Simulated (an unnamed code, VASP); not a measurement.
# Au (Au wire along [110], 4 atoms a period): VASP beside the unnamed code

Aim: how closely do two programs agree when they are given the same cell, functional and k mesh? Of the first pair: The structure shown is the start of the unnamed-code relaxation below; VASP solves that cell, so the two are compared at the walk's first step.

Main program and level: unnamed code; plane waves, with VASP 6.6.1 beside it; PBE.

**1. Set-up**

The cell holds 4 atoms: 4 Au. Its edges and angles: a = 10.960 Å, b = 9.742 Å, c = 2.942 Å, α = 90.0°, β = 90.0°, γ = 90.0°. Vacuum lies along a and b. The structure's axis is c.

**2. The unnamed code: relaxation, PBE**

The unnamed code runs on its PAW soft_1 files.

The two programs are compared at the cell with which this relaxation starts, whose forces are those of its first step.

Input file input.yaml:

```yaml
crystal:
  lattice:
    - [10.96, 0.0, 0.0]
    - [0.0, 9.742, 0.0]
    - [0.0, 0.0, 2.9415642097]
  atoms:
    - { symbol: Au, position: [0.310218978, 0.499977633, 0.0] }
    - { symbol: Au, position: [0.689781022, 0.499977633, 0.0] }
    - { symbol: Au, position: [0.5, 0.349004311, 0.5] }
    - { symbol: Au, position: [0.5, 0.650950956, 0.5] }
kpoints:
  mp_grid: { grid: [1, 1, 28] }
scf:
  occupations: { method: fermi_dirac, width: 0.05 }
hamiltonian:
  xc: pbe
  pseudopotentials: { kind: paw, paw: { folder: soft_1 } }
relax:
  cell: { fix: [a, b, alpha, beta, gamma] }
  max_steps: 45
  f_tol: 0.03
```

Launch:

```sh
> dft run input.yaml --threads 4 --pin off --max-ram 16384MiB --backend cpu --events-out ev --progress --plain --runs-dir out
```

Numbers of over 12 decimals in the logs are rounded to 6 here.

The program printed:

```text
Engine: dft, aarch64-unknown-linux-gnu
Pseudopotentials: kind: paw
Pseudopotential: Au, paw, valence charge 19, recommended cutoff 420 eV (normal), soft_1/Au.paw
Functional definition: PBE
  parameter kappa = 0.804
  parameter beta = 0.066725
  exchange = pbe_x(kappa = kappa, mu = beta*pi^2/3)
  correlation = pbe_c(beta = beta)
Crystal: 4 atoms, lattice volume = 314.078 Å³
Basis set: ecut = 420 eV, 6113 PW (Γ), exchange–correlation on 150×144×40 points (8 copies of the dense FFT grid, shifted against one another)
Bands: 46, of which v1, the nominal top of the filled ones, is band 38 counted from 1 (37 counted from 0)
Symmetry: 8 space group operations
Space group: Pmmm (ITA 47), of the structure as read, at distance tolerance 6.8e-5 Å
k-points: 15 of 28
Non-local potential: Au, projectors of the file, l = 0: 3, l = 1: 2, l = 2: 2, l = 3: 1
PAW form: soft (Blöchl's): semilocal exchange-correlation on the pseudo side does not see the compensation charge
PAW one-centre angular grid: Au, 590 points (default); XC on 64 Gauss nodes
Initial density: superposition of atomic densities (neutral atoms: chi_scale 0, normalization atom)
Initial wavefunctions: pseudopotential atomic-orbital guess
Functional: x = pbe(κ = 0.804, μ = 0.219515), c = pbe(β = 0.066725)
iter 1 solved again at ethr=2.70e-3 eV; its pass at ethr=3.10e-3 eV (dr2=2.05e0 eV) is discarded
SCF iter   1: F=—  HF=-52602.188062 eV  |F-HF|=—  |Δ(HF+E_count)|=         —  Δρ=2.31e-2  dr2=2.14e0  ethr=2.70e-3  ⟨swp⟩=1.1  Hψ=3629  notcnv=0
preconditioner: auto → LDOS  [metal: Δε(μ)=0.113 eV  Ē_g=6.602 eV  σ=0.050 eV  W_gap=0.46  n_scr=42 (ndim 8)  ℏωp=13.9 eV  f_vac=0.650  D(μ)=1.59/eV (n_scr^D=8)  β→1.0]
SCF iter   2: F=—  HF=-52602.479446 eV  |F-HF|=—  |Δ(HF+E_count)|=   2.91e-1  Δρ=2.65e-2  dr2=2.83e0  ethr=2.70e-3  ⟨swp⟩=3.1  Hψ=1415  notcnv=0
SCF iter   3: F=—  HF=-52601.624891 eV  |F-HF|=—  |Δ(HF+E_count)|=   8.55e-1  Δρ=3.85e-3  dr2=4.24e-2  ethr=2.70e-3  ⟨swp⟩=2.2  Hψ=1235  notcnv=0  defer=28
SCF iter   4: F=—  HF=-52601.613978 eV  |F-HF|=—  |Δ(HF+E_count)|=   1.09e-2  Δρ=1.32e-3  dr2=1.28e-2  ethr=5.58e-5  ⟨swp⟩=2.9  Hψ=1435  notcnv=0  defer=30
SCF iter   5: F=—  HF=-52601.612206 eV  |F-HF|=—  |Δ(HF+E_count)|=   1.77e-3  Δρ=3.40e-4  dr2=5.07e-4  ethr=1.68e-5  ⟨swp⟩=2.0  Hψ=993  notcnv=0  defer=30
SCF iter   6: F=—  HF=-52601.612318 eV  |F-HF|=—  |Δ(HF+E_count)|=   1.12e-4  Δρ=1.00e-4  dr2=3.80e-5  ethr=6.68e-7  ⟨swp⟩=2.0  Hψ=990  notcnv=0  defer=30
SCF iter   7: F=—  HF=-52601.612187 eV  |F-HF|=—  |Δ(HF+E_count)|=   1.32e-4  Δρ=2.36e-5  dr2=1.45e-6  ethr=5.00e-8  ⟨swp⟩=2.0  Hψ=1004  notcnv=0  defer=30
SCF iter   8: F=-52601.612187 eV  HF=-52601.612187 eV  |F-HF|=1.17e-8  |Δ(HF+E_count)|=   4.82e-7  Δρ=5.04e-6  dr2=5.71e-8  ethr=1.32e-10  ⟨swp⟩=3.3  Hψ=3258  notcnv=0
SCF 1 converged in 8 iterations: F = -52601.612187 eV  dr2 = 5.71e-8
  greatest PAW one-centre occupation: 1.000 electrons in one spin orbital (limit 2), on the Au atom at site 3 (counted from 0), in its partial waves of l = 0
relax step   1: F+E_penalty+E_count = -52601.61218735 eV  Δ(F+E_penalty+E_count) = +0.000e0 eV  max|allowed force component| = 7.986e-1 eV/Å  Δτ_max = 0.0000 Å  P = -2.056 GPa  Ω = 314.078 Å³  fix = [a, b, alpha, beta, gamma]  reactions: a -1.611, b -0.531 GPa  (8 SCF iters, dr2 threshold 1.00e-7 eV, accepted)
[...]
relax step   3: F+E_penalty+E_count = -52602.02693517 eV  Δ(F+E_penalty+E_count) = -1.239e-1 eV  max|allowed force component| = 2.075e-1 eV/Å  Δτ_max = 0.1088 Å  P = +0.015 GPa  Ω = 294.607 Å³  energy of the carried Pulay correction = +1.553e-3 eV  fix = [a, b, alpha, beta, gamma]  reactions: a +0.165, b +0.492 GPa  (7 SCF iters, dr2 threshold 4.00e-7 eV, accepted)
[...]
relax step   4: F+E_penalty+E_count = -52602.05729168 eV  Δ(F+E_penalty+E_count) = -3.036e-2 eV  max|allowed force component| = 9.974e-2 eV/Å  Δτ_max = 0.1075 Å  P = +0.361 GPa  Ω = 288.471 Å³  energy of the carried Pulay correction = +2.078e-3 eV  fix = [a, b, alpha, beta, gamma]  reactions: a +0.112, b +0.346 GPa  (7 SCF iters, dr2 threshold 4.00e-7 eV, accepted)
[...]
relax step   5: F+E_penalty+E_count = -52602.06623728 eV  Δ(F+E_penalty+E_count) = -8.946e-3 eV  max|allowed force component| = 2.366e-2 eV/Å  Δτ_max = 0.0796 Å  P = +0.088 GPa  Ω = 290.691 Å³  energy of the carried Pulay correction = +1.886e-3 eV  fix = [a, b, alpha, beta, gamma]  reactions: a +0.095, b +0.217 GPa  (6 SCF iters, dr2 threshold 4.00e-7 eV, accepted)
[...]
relax step   6: F+E_penalty+E_count = -52602.06431414 eV  Δ(F+E_penalty+E_count) = +1.923e-3 eV  max|allowed force component| = 2.388e-2 eV/Å  Δτ_max = 0.0000 Å  P = +0.088 GPa  Ω = 290.691 Å³  fix = [a, b, alpha, beta, gamma]  reactions: a +0.094, b +0.216 GPa  stress off target by 4.80e-2 GPa on what of the cell is left free  SCF on the basis re-selected at this cell (its energy is not comparable with the rows above)  (7 SCF iters)
basis re-selected at this cell: Δ(F+E_penalty+E_count) = +1.923e-3 eV, ΔP = -0.001 GPa vs the last step (what re-selecting the basis moved, of the pressure what is left beyond the Pulay correction that the steps carried, after the strain that the cell walked since its last selection, with what the two solves' SCF thresholds leave and, on support functions, any second-order correction that the steps lacked; it is no m [...]
SCF converged after 7 iterations
Free energy (F): -52602.064314 eV
Harris-Foulkes:  -52602.064314 eV  (|F-HF|=2.91e-11)
Internal energy: -52602.055290 eV  (E = F + TS)
E sigma→0 (E₀):  -52602.059802 eV
Entropy (-TS):   -0.009024 eV (-2.256 meV/atom)
Fermi energy:    0.759237 eV
--- Per-component energies (eV) ---
  E_band       = -2258.869997
  E_kinetic    = 2313.380396
  E_local      = -32862.957650  (includes V_loc(G=0)·N_el)
  E_nonlocal   = 393.571346
  E_hartree    = 15263.372856
  E_xc         = -856.708280
  E_vxc        = -1039.147089  (∫ρ·V_xc dr)
  E_paw        = -38929.329334  (= ΣΔE_a)
  E_vpaw       = -1590.469497  (= ΣTr[D̂ρ^β])
  E_aug_tail   = 0.006504  (compensation charges beyond the density's cutoff)
  E_ewald      = 2076.608871
  E_smearing   = -0.009024  (= −TS)
  E_closure    = -0.000000  (closes the sum)
  Σ components = -52602.064314   (vs F -52602.064314, Δ=0.00e0)
--- Forces (eV/Å), atoms counted from 1 ---
  atom   1  Au    -0.02388408    -0.00000000    -0.00000000
  atom   2  Au     0.02388408     0.00000000     0.00000000
  atom   3  Au     0.00000000    -0.02111626     0.00000000
  atom   4  Au    -0.00000000     0.02111626     0.00000000
  max |Σ_I F_I| component: 3.47e-18 eV/Å
--- Stress (GPa, compression-positive) ---
        0.094408      -0.000000       0.000000
       -0.000000       0.216149       0.000000
        0.000000       0.000000      -0.047962
  P = ⅓ Tr σ = 0.0875 GPa (0.875 kbar)
--- Relaxed structure (5 steps of the walk, 5 accepted, 1 SCFs on fresh bases) ---
  F+E_penalty+E_count = -52602.06431414 eV   max|allowed force component| = 2.388e-2 eV/Å   (the final SCF, on the basis selected at the relaxed cell)
  cell:  # Å, volume = 290.6914 Å³
    - [10.96, 0, 0]
    - [0, 9.742, 0]
    - [0, 0, 2.722535]
  atoms:
    - { symbol: Au, position: [0.336993, 0.499978, 0] }
    - { symbol: Au, position: [0.663007, 0.499978, 0] }
    - { symbol: Au, position: [0.5, 0.320668, 0.5] }
    - { symbol: Au, position: [0.5, 0.679288, 0.5] }
```

Elapsed: 19 s, on 4 threads of Arm Neoverse V1, shared host; peak memory 0.7 GiB.

**3. VASP: single point, PBE, start cell, pair 1**

The same cell, functional, mesh and smearing now go to VASP, with its own data sets.

Lines of VASP's logs that name or quote its potential files are left out.

Input file INCAR:

```
SYSTEM = Au
PREC = Accurate
ENCUT = 400
EDIFF = 1E-06
NELM = 120
ISMEAR = -1
SIGMA = 0.05
LREAL = .FALSE.
ALGO = Normal
GGA = PE
NBANDS = 28
LASPH = .TRUE.
LORBIT = 11
LWAVE = .FALSE.
LCHARG = .FALSE.
ISIF = 2
GGA_COMPAT = .FALSE.
```

Input file POSCAR:

```
Au
1.0
   10.9600000000      0.0000000000      0.0000000000
    0.0000000000      9.7420000000      0.0000000000
    0.0000000000      0.0000000000      2.9415640000
Au
4
Direct
    0.3102189781      0.4999776227      0.0000000000
    0.6897810219      0.4999776227      0.0000000000
    0.5000000000      0.3490043112      0.5000000000
    0.5000000000      0.6509509341      0.5000000000
```

Input file KPOINTS:

```
Automatic mesh
0
Gamma
1 1 28
0 0 0
```

The projector-augmented-wave data sets are Au (PBE family, release 64).

Launch:

```sh
> mpirun -np 1 vasp_std
```

The program printed:

```text
[banner, memory and clock lines left out]
running    1 mpi-ranks, on    1 nodes
 distrk:  each k-point on    1 cores,    1 groups
 distr:  one band on    1 cores,    1 groups

 POSCAR found type information on POSCAR Au
 POSCAR found :  1 types and       4 ions
 LDA part: xc-table for (Slater+PW92), standard interpolation
 POSCAR, INCAR and KPOINTS ok, starting setup
 FFT: planning ... GRIDC
 FFT: planning ... GRID_SOFT
 FFT: planning ... GRID
 WAVECAR not read
 entering main loop
       N       E                     dE             d eps       ncg     rms          rms(c)
DAV:   1     0.258318604267E+03    0.25832E+03   -0.14766E+04   840   0.101E+03
DAV:   2     0.905542286244E+01   -0.24926E+03   -0.23521E+03  1188   0.204E+02
DAV:   3    -0.990515844886E+01   -0.18961E+02   -0.18408E+02   960   0.573E+01
DAV:   4    -0.102648599934E+02   -0.35970E+00   -0.35879E+00   964   0.829E+00
DAV:   5    -0.102743048060E+02   -0.94448E-02   -0.94439E-02  1004   0.137E+00    0.858E+00
DAV:   6    -0.969801387838E+01    0.57629E+00   -0.19199E+00   912   0.877E+00    0.614E+00
DAV:   7    -0.967603095190E+01    0.21983E-01   -0.12619E-01   916   0.199E+00    0.313E+00
DAV:   8    -0.967395090344E+01    0.20800E-02   -0.76096E-03   920   0.687E-01    0.124E-01
DAV:   9    -0.967397740585E+01   -0.26502E-04   -0.50163E-04  1044   0.268E-01    0.489E-02
DAV:  10    -0.967407161872E+01   -0.94213E-04   -0.11881E-04   904   0.616E-02    0.236E-02
DAV:  11    -0.967418182348E+01   -0.11020E-03   -0.10548E-04   844   0.833E-02    0.220E-02
DAV:  12    -0.967422645342E+01   -0.44630E-04   -0.23239E-05   908   0.493E-02    0.955E-03
DAV:  13    -0.967428327551E+01   -0.56822E-04   -0.24013E-05   844   0.242E-02    0.378E-03
DAV:  14    -0.967429320715E+01   -0.99316E-05   -0.16509E-06   700   0.661E-03    0.189E-03
DAV:  15    -0.967430539255E+01   -0.12185E-04   -0.10408E-06   600   0.455E-03    0.922E-04
DAV:  16    -0.967431122761E+01   -0.58351E-05   -0.36464E-07   624   0.234E-03    0.661E-04
DAV:  17    -0.967431426484E+01   -0.30372E-05   -0.17906E-07   584   0.178E-03    0.363E-04
DAV:  18    -0.967431513973E+01   -0.87489E-06   -0.65776E-08   620   0.779E-04
   1 F= -.96743151E+01 E0= -.96690696E+01  d E =-.104910E-01
```

[end of part 1 of 2]

[Lines on the potential files, build, host, timing and source positions are cut from VASP's logs without a mark.]

[Logs are printed without paths, hosts, clocks, repeated set-up lines and the standing remarks that a program may print on its own settings, such as how far it seeks lower states.]

[Hosts, paths, dates, database ids (printed as entryN), source tags and the programs' standing remarks are cut or masked in the printed files.]

[VASP runs that did not converge can be left out without a line of their own.]
